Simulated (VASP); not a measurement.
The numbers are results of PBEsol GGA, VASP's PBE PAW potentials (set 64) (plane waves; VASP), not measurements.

VASP input:

**POSCAR**
```
SiO2
5.2584250
  0.0000000000   0.7071068164   0.7071068164
  0.7071068164   0.0000000000   0.7071068164
  0.7071068164   0.7071068164   0.0000000000
Si O
2 4
Direct
  0.2500000000   0.2500000000   0.2500000000
  0.0000000000   0.0000000000   0.0000000000
  0.1250000000   0.1250000000   0.6250000000
  0.1250000000   0.6250000000   0.1250000000
  0.1250000000   0.1250000000   0.1250000000
  0.6250000000   0.1250000000   0.1250000000
```

**INCAR**
```
# general
SYSTEM  =  SiO2
PREC    =  Accurate
ENCUT   =  520   # plane-wave cut-off (eV)
LREAL   =  F
LASPH   =  T
ICHARG  =  11   # fixed density

# electronic loop
EDIFF   =  1E-7
NELM    =  100
ALGO    =  Normal

# smearing
ISMEAR  =  0
SIGMA   =  0.05   # width (eV)

# functional
GGA     =  PS   # PBEsol

# output
LWAVE   =  F
LCHARG  =  F
LORBIT  =  11   # lm-projected
```

File KPOINTS:
```
k-points along high-symmetry lines
15
Line-mode
Reciprocal
  0.000000   0.000000   0.000000 ! GAMMA
  0.500000   0.000000   0.500000 ! X

  0.500000   0.000000   0.500000 ! X
  0.625000   0.250000   0.625000 ! U

  0.375000   0.375000   0.750000 ! K
  0.000000   0.000000   0.000000 ! GAMMA

  0.000000   0.000000   0.000000 ! GAMMA
  0.500000   0.500000   0.500000 ! L

  0.500000   0.500000   0.500000 ! L
  0.500000   0.250000   0.750000 ! W

  0.500000   0.250000   0.750000 ! W
  0.500000   0.000000   0.500000 ! X
```

POTCAR, in this order: Si O (PBE.64 set). Program: vasp_std. Read from the step before: CHGCAR.

Output

### OSZICAR
```
       N       E                     dE             d eps       ncg     rms          rms(c)
DAV:   1     0.202861864053E+03    0.20286E+03   -0.15586E+04  3608   0.139E+03
DAV:   2    -0.327820964058E+02   -0.23564E+03   -0.22595E+03  5236   0.295E+02
DAV:   3    -0.488028749666E+02   -0.16021E+02   -0.15943E+02  4276   0.885E+01
DAV:   4    -0.490542033520E+02   -0.25133E+00   -0.25102E+00  4488   0.118E+01
DAV:   5    -0.490590574000E+02   -0.48540E-02   -0.48526E-02  4208   0.155E+00
DAV:   6    -0.490592380485E+02   -0.18065E-03   -0.18063E-03  4776   0.256E-01
DAV:   7    -0.490592413683E+02   -0.33198E-05   -0.33197E-05  4232   0.353E-02
DAV:   8    -0.490592415062E+02   -0.13782E-06   -0.13781E-06  4132   0.589E-03
DAV:   9    -0.490592415112E+02   -0.50227E-08   -0.50263E-08  2932   0.113E-03
   1 F= -.49059242E+02 E0= -.49059242E+02  d E =-.238690E-12
```

OUTCAR:
```
 val. band max:       -0.9952948423   @ k =   0.5000   0.5000   0.5000

 cond. band min:       4.4794621070   @ k =   0.0000   0.0000   0.0000



 k-point     1 :       0.0000    0.0000    0.0000
  band No.  band energies     occupation
      1     -20.3205      2.00000
      2     -18.2891      2.00000
      3     -18.2891      2.00000
      4     -18.2891      2.00000
      5     -11.1034      2.00000
      6      -6.9642      2.00000
      7      -6.9642      2.00000
      8      -6.9642      2.00000
      9      -3.5520      2.00000
     10      -3.5520      2.00000
     11      -3.0475      2.00000
     12      -3.0475      2.00000
     13      -3.0475      2.00000
     14      -1.0009      2.00000
     15      -1.0009      2.00000
     16      -1.0009      2.00000
     17       4.4795      0.00000
     18       7.5436      0.00000
     19       7.5436      0.00000
     20       7.5887      0.00000

 k-point     2 :       0.0357    0.0000    0.0357
  band No.  band energies     occupation
      1     -20.3157      2.00000
      2     -18.2984      2.00000
      3     -18.2894      2.00000
      4     -18.2894      2.00000
      5     -11.0876      2.00000
      6      -6.9739      2.00000
      7      -6.9588      2.00000
      8      -6.9588      2.00000
      9      -3.5550      2.00000
     10      -3.5454      2.00000
     11      -3.0593      2.00000
     12      -3.0509      2.00000
     13      -3.0509      2.00000
     14      -1.0112      2.00000
     15      -1.0111      2.00000
     16      -1.0111      2.00000
     17       4.5030      0.00000
     18       7.5484      0.00000
     19       7.5649      0.00000
     20       7.5712      0.00000

 k-point     3 :       0.0714    0.0000    0.0714
  band No.  band energies     occupation
      1     -20.3014      2.00000
      2     -18.3258      2.00000
      3     -18.2902      2.00000
      4     -18.2902      2.00000
      5     -11.0407      2.00000
      6      -7.0032      2.00000
...
```

The density is held fixed in this step, so its total energy and stress have no physical meaning.

The structure comes from a computed database's SiO2 entry (Fd-3m); how it stands against other phases isn't given here. It was relaxed first.
